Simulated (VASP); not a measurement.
Consider the following.

```xyz
12
Lattice="3.6929 0.0000 0.0000 0.0000 3.6929 0.0000 0.0000 0.0000 30.7331" Properties=species:S:1:pos:R:3 pbc="T T T"
Mg     0.0000     1.8465     8.8383
Mg     1.8465     0.0000    11.4496
Mg     0.0000     1.8465    14.0609
Mg     1.8465     0.0000    16.6722
Mg     0.0000     1.8465    19.2835
Mg     1.8465     0.0000    21.8948
S      0.0000     1.8465    11.4496
S      1.8465     0.0000     8.8383
S      0.0000     1.8465    16.6722
S      1.8465     0.0000    14.0609
S      0.0000     1.8465    21.8948
S      1.8465     0.0000    19.2835
```

All values below come from PBE GGA, VASP's PBE PAW potentials (set 64) (plane waves; VASP 6.6.1). Numerical set-up: PREC = Normal, EDIFF = 1E-5, 400 eV cut-off, 6×6×1 Γ-centred mesh, Gaussian smearing of 0.050 eV, potentials Mg S.

Question: The ions are relaxed. Give the cell that the relaxation ends in.

Answer: 
```xyz
12
Lattice="3.6929 0.0000 0.0000 0.0000 3.6929 0.0000 0.0000 0.0000 30.7331" Properties=species:S:1:pos:R:3 pbc="T T T"
Mg     0.0000     1.8465     8.9659
Mg     1.8465     0.0000    11.3808
Mg     3.6929     1.8465    14.0825
Mg     1.8465     0.0000    16.6506
Mg     3.6929     1.8465    19.3523
Mg     1.8465     0.0000    21.7672
S      0.0000     1.8465    11.4741
S      1.8465     0.0000     8.7518
S      0.0000     1.8465    16.6885
S      1.8465     0.0000    14.0446
S      0.0000     1.8465    21.9813
S      1.8465     3.6929    19.2590
```

Question: How much energy does the relaxation gain?

Answer: The energy (σ→0) changes by -11.2 meV/atom, in 9 ionic steps.

The cell is a thin slab with vacuum, built from MgS (rock salt): (100) face.
